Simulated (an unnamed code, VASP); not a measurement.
## RbTe4 in VASP and in the unnamed code

```xyz
5
Lattice="4.3481 0.0000 0.0000 0.0000 4.3481 0.0000 0.0000 0.0000 9.7510" Properties=species:S:1:pos:R:3 pbc="T T T"
Rb    2.1740    2.1740    0.0000
Te    2.1740    0.0000    6.7206
Te    0.0000    2.1740    6.7206
Te    2.1740    0.0000    3.0304
Te    0.0000    2.1740    3.0304
```

Alike in both runs: functional PBE; dispersion D3(BJ); k mesh 8 × 8 × 4; occupations gaussian, width 0.1 eV; no spin polarisation.

The unnamed code relaxed the structure, and its values are those at the end. VASP's run is a single point on that final structure, the one shown.

|  | VASP | unnamed code |
| --- | --- | --- |
| version | VASP 6.6.1 | unnamed code |
| potentials or method | VASP PAW PBE potentials, release 64 (Rb_sv, Te) | scalar-relativistic, plane waves, PAW |
| plane-wave cutoff (eV) | 520 | 420 |
| valence electrons in the cell | 33 | 73 |

```tsv
	VASP	unnamed code	unnamed code less VASP
gap on the k mesh at the Fermi level (eV)	none	none	-
pressure (GPa)	0.0	0.0	+0.01
```

A gap of «none» marks a metal or a gap that the smearing closes. With one functional, cell and mesh, what is left measures potentials, basis and numerics. The two sets of potentials don't hold the same shells in valence.

Caveats: pairwise dispersion overbinds metals, which lowers pressure and volume. The runs have no spin-orbit coupling, so splittings on Te are missing.

Run times:

|  | VASP | unnamed code |
| --- | --- | --- |
| wall time | not given | 89 s |
| run on | 1 core | 1 thread |
| processor | Intel Xeon Platinum 8488C (Sapphire Rapids) | AMD EPYC 7R13 (Zen 3) |
| launch command | `mpirun -np 1 vasp_std > vasp.out` | `dft run input.yaml --threads 1 --pin off --max-ram 2048MiB --backend cpu --events-out ev --progress --plain --runs-dir out` |

Each time is that of a single run on a host shared with other jobs, which can slow it. The unnamed code's time covers its whole relaxation, of 4 steps. The unnamed code was a development build.
